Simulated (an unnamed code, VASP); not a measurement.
# PtS2: VASP beside the unnamed code, part 2 of 3

Aim: how closely do two programs agree when they are given the same cell, functional and k mesh? The cell is taken from a series of runs on this material, whose earlier steps may have relaxed, scaled, displaced or heated it; both programs get it as it stands.

VASP 6.6.1 and the unnamed code.

So far: Set-up; VASP: zone-centre phonons, PBEsol, pair 1.

### Step 3. The unnamed code: zone-centre phonons, PBEsol, pair 1

Level of this step: the unnamed code beside VASP: Kohn-Sham DFT, plane waves, PBEsol (unnamed code).

The unnamed code runs on its PAW soft_1 files.

The same cell, functional and mesh now go to the unnamed code, which takes its cutoff from its data sets.

File input.yaml:

```yaml
crystal:
  lattice:
    - [3.5358486852, 0.0, 0.0]
    - [-1.7679243426, 3.0927561331, 0.0]
    - [0.0, 0.0, 29.504]
  atoms:
    - { symbol: Pt, position: [0.0, 0.0, 0.3389370933] }
    - { symbol: S, position: [0.3323007448, 0.6646014895, 0.3798307186] }
    - { symbol: S, position: [0.6676992552, 0.3353985105, 0.298043468] }
  periodic: [true, true, false]
kpoints:
  mp_grid: { grid: [9, 9, 1] }
hamiltonian:
  xc: pbesol
  pseudopotentials: { kind: paw, paw: { folder: soft_1 }, xc_functional: pbe }
scf:
  occupations: { method: fixed }
output:
  eigenvalues: true
phonons:
  method: dfpt
```

On the command line:

```console
$ dft run input.yaml --threads 4 --pin off --max-ram 16384MiB --backend cpu --events-out ev --progress --plain --runs-dir out
```

Numbers of over 12 decimals in the logs are rounded to 6 here.

Output:

```text
Warning: crystal.symmetry: narrowed to the stabiliser of the run's FFT grids — unitary ops 4 → 2. A phonons.method: dfpt run fills in the rows of the dynamical matrix that it does not solve by its symmetry operations, which is exact only for operations that map its FFT grids onto themselves: filled in by any other, the frequencies could depend on the order in which like atoms are typed, or, by more than the grids' own error, on where the crystal sits among the grids' points. Excluded: 2 operations. The run can therefore solve more perturbations, solve them on more k-points, or both, and cost more. [rest of the remark cut]
Engine: dft, aarch64-unknown-linux-gnu
Pseudopotentials: kind: paw
Pseudopotential: Pt, paw, valence charge 18, recommended cutoff 420 eV (normal), soft_1/Pt.paw
Pseudopotential: S, paw, valence charge 6, recommended cutoff 420 eV (normal), soft_1/S.paw
Functional definition: PBEsol
  exchange = pbesol_x
  correlation = pbesol_c
Crystal: 3 atoms, lattice volume = 322.642 Å³
Basis set: ecut = 420 eV, 6253 PW (Γ), exchange–correlation on 48×48×400 points (8 copies of the dense FFT grid, shifted against one another)
Bands: 19, of which v1, the nominal top of the filled ones, is band 15 counted from 1 (14 counted from 0)
Symmetry: 4 space group operations
k-points: 25 of 81 (irreducible under 2 space group operations, time reversal used)
Non-local potential: Pt, projectors of the file, l = 0: 3, l = 1: 2, l = 2: 2, l = 3: 1
Non-local potential: S, projectors of the file, l = 0: 2, l = 1: 2, l = 2: 1
PAW form: soft (Blöchl's): semilocal exchange-correlation on the pseudo side does not see the compensation charge
PAW frozen core: Pt, regenerated for the run's functional, and the local potential with it (the file was generated under x = pbe(κ = 0.804, μ = 0.219515), c = pbe(β = 0.066725))
PAW frozen core: S, regenerated for the run's functional, and the local potential with it (the file was generated under x = pbe(κ = 0.804, μ = 0.219515), c = pbe(β = 0.066725))
PAW one-centre angular grid: Pt, 590 points (default); XC on 64 Gauss nodes
PAW one-centre angular grid: S, 110 points (default); XC on 64 Gauss nodes
Initial density: superposition of atomic densities (neutral atoms: chi_scale 0, normalization atom)
Initial wavefunctions: pseudopotential atomic-orbital guess
Functional: x = pbesol(κ = 0.804, μ = 0.123457), c = pbesol(β = 0.046)
SCF iter   1: F=—  HF=-14157.733099 eV  |F-HF|=—  |Δ(HF+E_count)|=         —  Δρ=4.18e-2  dr2=6.70e0  ethr=3.10e-3  ⟨swp⟩=7.8  Hψ=3145  notcnv=0  defer=49
preconditioner: auto → none  [insulator: Δε(μ)=1.765 eV  Ē_g=9.351 eV  n_scr=16 (ndim 8)  ℏωp=9.7 eV  f_vac=0.786  ε∞_Penn≈2.1]
SCF iter   2: F=—  HF=-14158.657233 eV  |F-HF|=—  |Δ(HF+E_count)|=   9.24e-1  Δρ=4.11e-2  dr2=1.09e1  ethr=3.10e-3  ⟨swp⟩=5.5  Hψ=1821  notcnv=0  defer=50
SCF iter   3: F=—  HF=-14156.466316 eV  |F-HF|=—  |Δ(HF+E_count)|=    2.19e0  Δρ=1.16e-2  dr2=4.38e-1  ethr=3.10e-3  ⟨swp⟩=4.7  Hψ=1532  notcnv=0  defer=50
SCF iter   4: F=—  HF=-14156.386609 eV  |F-HF|=—  |Δ(HF+E_count)|=   7.97e-2  Δρ=2.88e-3  dr2=3.40e-2  ethr=1.46e-3  ⟨swp⟩=3.7  Hψ=1153  notcnv=0  defer=50
SCF iter   5: F=—  HF=-14156.379234 eV  |F-HF|=—  |Δ(HF+E_count)|=   7.37e-3  Δρ=6.43e-4  dr2=2.06e-3  ethr=1.13e-4  ⟨swp⟩=3.2  Hψ=1069  notcnv=0  defer=50
SCF iter   6: F=—  HF=-14156.378858 eV  |F-HF|=—  |Δ(HF+E_count)|=   3.76e-4  Δρ=1.02e-4  dr2=1.01e-4  ethr=6.87e-6  ⟨swp⟩=3.6  Hψ=1168  notcnv=0  defer=50
SCF iter   7: F=—  HF=-14156.378839 eV  |F-HF|=—  |Δ(HF+E_count)|=   1.90e-5  Δρ=2.37e-5  dr2=9.20e-7  ethr=3.38e-7  ⟨swp⟩=3.3  Hψ=996  notcnv=0  defer=50
SCF iter   8: F=—  HF=-14156.378805 eV  |F-HF|=—  |Δ(HF+E_count)|=   3.41e-5  Δρ=4.94e-6  dr2=5.96e-8  ethr=3.07e-9  ⟨swp⟩=4.0  Hψ=1285  notcnv=0  defer=50
SCF iter   9: F=—  HF=-14156.378805 eV  |F-HF|=—  |Δ(HF+E_count)|=  4.00e-10  Δρ=1.11e-6  dr2=6.44e-9  ethr=1.99e-10  ⟨swp⟩=3.2  Hψ=950  notcnv=0  defer=50
SCF iter  10: F=—  HF=-14156.378805 eV  |F-HF|=—  |Δ(HF+E_count)|=  9.24e-10  Δρ=3.33e-7  dr2=4.78e-10  ethr=2.15e-11  ⟨swp⟩=3.6  Hψ=1068  notcnv=0  defer=50
SCF iter  11: F=-14156.378805 eV  HF=-14156.378805 eV  |F-HF|=2.18e-11  |Δ(HF+E_count)|=  1.24e-10  Δρ=7.73e-8  dr2=9.00e-12  ethr=1.00e-12  ⟨swp⟩=27.4  Hψ=6432  notcnv=0
SCF 1 converged in 11 iterations: F = -14156.378805 eV  dr2 = 9.00e-12
  greatest PAW one-centre occupation: 1.000 electrons in one spin orbital (limit 2), on the Pt atom at site 0 (counted from 0), in its partial waves of l = 0
DFPT response loops at Γ: preconditioner auto → none (the input reference at scf.mixing.eps_inf says where Resta's filter doesn't serve); β = 0.50; Broyden in place of MSR1
SCF converged after 11 iterations
Free energy (F): -14156.378805 eV
Harris-Foulkes:  -14156.378805 eV  (|F-HF|=2.18e-11)
Internal energy: -14156.378805 eV  (E = F + TS)
E sigma→0 (E₀):  -14156.378805 eV
Fermi energy:    -6.391490 eV
--- Per-component energies (eV) ---
  E_band       = -810.771886
  E_kinetic    = 805.563641
  E_local      = -49506.870962  (includes V_loc(G=0)·N_el)
  E_nonlocal   = 275.567468
  E_hartree    = 24194.575039
  E_xc         = -406.242947
  E_vxc        = -435.003837  (∫ρ·V_xc dr)
  E_paw        = -10530.001365  (= ΣΔE_a)
  E_vpaw       = -339.179264  (= ΣTr[D̂ρ^β])
  E_aug_tail   = 0.001110  (compensation charges beyond the density's cutoff)
  E_ewald      = 21010.618282
  E_core_change = 0.410930  (= ΣΔE_core)
  E_smearing   = -0.000000  (= −TS)
  E_closure    = -0.000000  (closes the sum)
  Σ components = -14156.378805   (vs F -14156.378805, Δ=0.00e0)
--- Band table (eV; the first three rows and the last of 25) ---
  k-point 0: bands = [... 11 lower, -7.1216, -7.0498, -6.7009, -6.6326, -3.0567, -3.0553, -0.8652, -0.6660]
  k-point 1: bands = [... 11 lower, -7.7806, -6.8147, -6.5748, -6.4120, -3.7868, -3.2615, -0.5107, -0.2795]
  k-point 2: bands = [... 11 lower, -8.3816, -6.6879, -6.5938, -6.5007, -4.5999, -3.5061, -0.0274, 0.2794]
  k-point 24: bands = [... 11 lower, -8.4727, -7.9572, -7.5215, -6.4593, -4.4444, -3.7680, 0.3990, 1.0613]
--- Phonons (Γ-DFPT): 9 representative perturbations + reference, on 25 of 81 k-points (Σ response iterations 46) ---
  ASR residual: 2.255e-4 → 0.000e0 eV/Å²; symmetrization residual: 7.556e-6 eV/Å²
  The last average, over the group as it would stand without the narrowing to the FFT grids, took up to 4.946e-6 eV/Å² of the zone centre's force constants
  ASR residual per site (eV/Å²): 2.26e-4 3.11e-5 3.63e-5
  Γ frequencies (cm⁻¹): 0.00 0.00 0.00 297.90 300.08 314.73 318.20 325.63 332.93
  non-analytic LO–TO correction: not included (Born effective charges unavailable; polar crystals: no LO–TO splitting at Γ)
```

The job ended after 43 s (4 threads of Arm Neoverse V2, shared host; peak memory 0.96 GiB).

The column dr2 measures how far the density is from self-consistency, as an energy; F and HF (Harris–Foulkes) agree once it is small.

### Step 4. Comparison

Known differences besides the potentials themselves: fixed occupations in the unnamed code, narrow Gaussian smearing in VASP; the unnamed code cuts the interaction across the vacuum, VASP repeats the sheet without a dipole correction; the data sets hold 30 valence electrons in the unnamed code (on its PAW soft_1 files) and 22 in VASP; the cutoff is 420 eV in the unnamed code and 500 eV in VASP; the unnamed code makes its cores anew for this functional, VASP keeps those of its PBE data sets. Total energies have different zeros and are not compared.

The two programs side by side:

| quantity | unnamed code | VASP | difference |
| --- | --- | --- | --- |
| optical mode 1 (cm⁻¹) | 297.9 | 297.2 | +0.23 % |
| optical mode 2 (cm⁻¹) | 300.1 | 299.3 | +0.25 % |
| optical mode 3 (cm⁻¹) | 314.7 | 315.0 | -0.07 % |
| optical mode 4 (cm⁻¹) | 318.2 | 318.3 | -0.05 % |
| optical mode 5 (cm⁻¹) | 325.6 | 326.3 | -0.22 % |
| optical mode 6 (cm⁻¹) | 332.9 | 332.7 | +0.06 % |

Modes are paired by rising frequency, not by their patterns, so a pair may set unlike modes beside each other; they are those without the splitting of longitudinal modes. Where the cell holds vacuum, a pressure given here is an average over it and none of the material.

### Step 5. The unnamed code: zone-centre phonons, PBEsol, pair 2

Second derivatives magnify differences that forces hide, and they need a tight electronic threshold.

The cell is taken from a series of runs on this material, whose earlier steps may have relaxed, scaled, displaced or heated it; both programs get it as it stands.

input.yaml, the sections that differ from step 3:

```yaml
crystal:
  lattice:
    - [3.6065656589, 0.0, 0.0]
    - [-1.8032828294, 3.0621347853, 0.0]
    - [0.0, 0.0, 29.504]
  atoms:
    - { symbol: Pt, position: [0.0, 0.0, 0.3389370933] }
    - { symbol: S, position: [0.33535727, 0.67071454, 0.3794881441] }
    - { symbol: S, position: [0.66464273, 0.32928546, 0.2983860425] }
  periodic: [true, true, false]
# kpoints, hamiltonian, scf, output, phonons: as in step 3
```

Output:

```text
[...]
Crystal: 3 atoms, lattice volume = 325.836 Å³
Basis set: ecut = 420 eV, 6303 PW (Γ), exchange–correlation on 60×60×400 points (8 copies of the dense FFT grid, shifted against one another)
Bands: 19, of which v1, the nominal top of the filled ones, is band 15 counted from 1 (14 counted from 0)
Symmetry: 4 space group operations
[...]
k-point 2: bands = [... 11 lower, -8.3206, -6.8068, -6.6161, -6.3825, -4.5931, -3.5403, -0.0984, 0.2810]
  k-point 24: bands = [... 11 lower, -8.6214, -7.8685, -7.5336, -6.4810, -4.3973, -3.9265, 0.5102, 1.0531]
[...]
ASR residual: 4.252e-4 → 0.000e0 eV/Å²; symmetrization residual: 7.710e-6 eV/Å²
[...]
ASR residual per site (eV/Å²): 4.25e-4 3.72e-5 2.71e-5
  Γ frequencies (cm⁻¹): 0.00 0.00 0.00 295.28 300.24 308.82 315.89 325.34 330.58
[...]
[key lines of the parts left out:]
SCF converged after 11 iterations
Free energy (F): -14156.369833 eV
Fermi energy:    -6.370489 eV
```

Run time: 48 s. Hardware: 4 threads of Arm Neoverse V2, shared host; peak memory 1.1 GiB.

### Step 6. VASP: zone-centre phonons, PBEsol, pair 2

The same cell, functional and mesh now go to VASP, with its own data sets.

File INCAR:

```
SYSTEM = PtS2
PREC = Accurate
ENCUT = 500
EDIFF = 1E-08
NELM = 120
ISMEAR = 0
SIGMA = 0.01
LREAL = .FALSE.
ALGO = Normal
GGA = PS
NBANDS = 17
LASPH = .TRUE.
LORBIT = 11
LWAVE = .FALSE.
LCHARG = .FALSE.
ISIF = 2
IBRION = 8
GGA_COMPAT = .FALSE.
EFERMI = MIDGAP
NELMDL = -8
KPAR = 2
```

File POSCAR:

```
PtS2
1.0
    3.6065656589      0.0000000000      0.0000000000
   -1.8032828294      3.0621347853      0.0000000000
    0.0000000000      0.0000000000     29.5040000000
Pt S
1 2
Direct
    0.0000000000      0.0000000000      0.3389370933
    0.3353572700      0.6707145400      0.3794881441
    0.6646427300      0.3292854600      0.2983860425
```

File KPOINTS:

```
Automatic mesh
0
Gamma
9 9 1
0 0 0
```

Potentials, in the order of the species: Pt and S (PBE family, release 64).

On the command line:

```console
$ mpirun -np 2 vasp_std
```

Output:

```text
[banner, memory and clock lines left out]
running    2 mpi-ranks, on    1 nodes
[...]
[... a notice as in an earlier step ...]

 LDA part: xc-table for (Slater+PW92), standard interpolation
 POSCAR, INCAR and KPOINTS ok, starting setup
[...]
entering main loop
       N       E                     dE             d eps       ncg     rms          rms(c)
DAV:   1     0.173909775330E+03    0.17391E+03   -0.69175E+03   850   0.889E+02
DAV:   2     0.107902150949E+01   -0.17283E+03   -0.16390E+03  1438   0.164E+02
DAV:   3    -0.180001573059E+02   -0.19079E+02   -0.18976E+02  1120   0.705E+01
DAV:   4    -0.183103045891E+02   -0.31015E+00   -0.30979E+00  1182   0.109E+01
[...]
DAV:  32    -0.169258540903E+02   -0.13605E-07   -0.19012E-10   894   0.966E-05    0.512E-05
DAV:  33    -0.169258541044E+02   -0.14111E-07    0.14608E-10   883   0.376E-05    0.107E-05
DAV:  34    -0.169258541119E+02   -0.74597E-08    0.19045E-10   851   0.186E-05
   1 F= -.16925854E+02 E0= -.16925854E+02  d E =0.000000E+00
[...]
RMM:  17    -0.971883442529E-01    0.40466E-09   -0.62095E-07  1538   0.121E-04    0.299E-07
RMM:  18    -0.971883433999E-01    0.85302E-09   -0.62770E-07  1450   0.120E-04    0.158E-07
RMM:  19    -0.971883426337E-01    0.76617E-09   -0.61779E-07  1486   0.120E-04    0.969E-08
 first order change of Fermi-energy   0.14976E+00
 force on displaced ion       2 direction 2 :  -0.000  -9.725  -0.078
 Linear response progress:
  Degree of freedom:   6/  6
       N       E                     dE             d eps       ncg     rms          rms(c)
RMM:   1    -0.144409234435E+00   -0.14441E+00   -0.29000E-03  2016   0.198E+00
RMM:   2    -0.141193191725E+00    0.32160E-02   -0.27417E-03  1409   0.333E-01    0.246E-01
RMM:   3    -0.140962467335E+00    0.23072E-03   -0.27972E-04  1480   0.883E-02    0.149E-01
RMM:   4    -0.140892088706E+00    0.70379E-04   -0.12055E-04  1512   0.649E-02    0.300E-02
[...]
RMM:  23    -0.140955941116E+00   -0.63163E-09    0.62937E-07  1497   0.107E-04    0.131E-07
RMM:  24    -0.140955941611E+00   -0.49503E-09    0.63462E-07  1526   0.107E-04    0.125E-07
RMM:  25    -0.140955941514E+00    0.96980E-10    0.63078E-07  1506   0.107E-04    0.409E-08
 first order change of Fermi-energy  -0.59045E+00
 force on displaced ion       2 direction 3 :  -0.000  -0.073 -11.143
 Linear response finished
```

From OUTCAR (step 6):

```text
  Total       -1.3452272     -0.4513820     -0.0783782     -0.0000000     -0.0019893     -0.0000000
  in kB       -6.6146544     -2.2195032     -0.3853957     -0.0000000     -0.0097818     -0.0000000
  external PRESSURE =      -3.0731844 kB  Pullay stress =       0.0000000 kB

 POSITION                                       TOTAL-FORCE (eV/Angst)
 -----------------------------------------------------------------------------------
      0.00000      0.00000     10.00000         0.000000      0.000000      0.000000
      0.00000      2.05382     11.19642        -0.000000     -0.000782     -0.020537
      1.80328      1.00832      8.80358         0.000000      0.000782      0.020537
 -----------------------------------------------------------------------------------
    total drift:                                0.000000      0.000000     -0.000006

[... 1 part as in an earlier step ...]

[... 1 further part left out ...]
```

### Step 7. Side by side

What differs besides the data sets and the points named for the pairs above, as far as they apply: the data sets hold 30 valence electrons in the unnamed code (on its PAW soft_1 files) and 22 in VASP. Total energies have different zeros and are not compared.

Both answers:

| quantity | unnamed code | VASP | difference |
| --- | --- | --- | --- |
| optical mode 1 (cm⁻¹) | 295.3 | 294.6 | +0.23 % |
| optical mode 2 (cm⁻¹) | 300.2 | 299.4 | +0.27 % |
| optical mode 3 (cm⁻¹) | 308.8 | 308.9 | -0.03 % |
| optical mode 4 (cm⁻¹) | 315.9 | 316.1 | -0.06 % |
| optical mode 5 (cm⁻¹) | 325.3 | 326.0 | -0.20 % |
| optical mode 6 (cm⁻¹) | 330.6 | 330.4 | +0.06 % |

Modes are paired by rising frequency, not by their patterns, so a pair may set unlike modes beside each other; they are those without the splitting of longitudinal modes. Where the cell holds vacuum, a pressure given here is an average over it and none of the material.

(Part 2 of 3 ends here.)

[Lines on the potential files, build, host, timing and source positions are cut from VASP's logs without a mark.]

[Logs are printed without paths, hosts, clocks, repeated set-up lines and the standing remarks that a program may print on its own settings, such as how far it seeks lower states.]

[Hosts, paths, dates, database ids (printed as entryN), source tags and the programs' standing remarks are cut or masked in the printed files.]

[VASP runs that did not converge can be left out without a line of their own.]
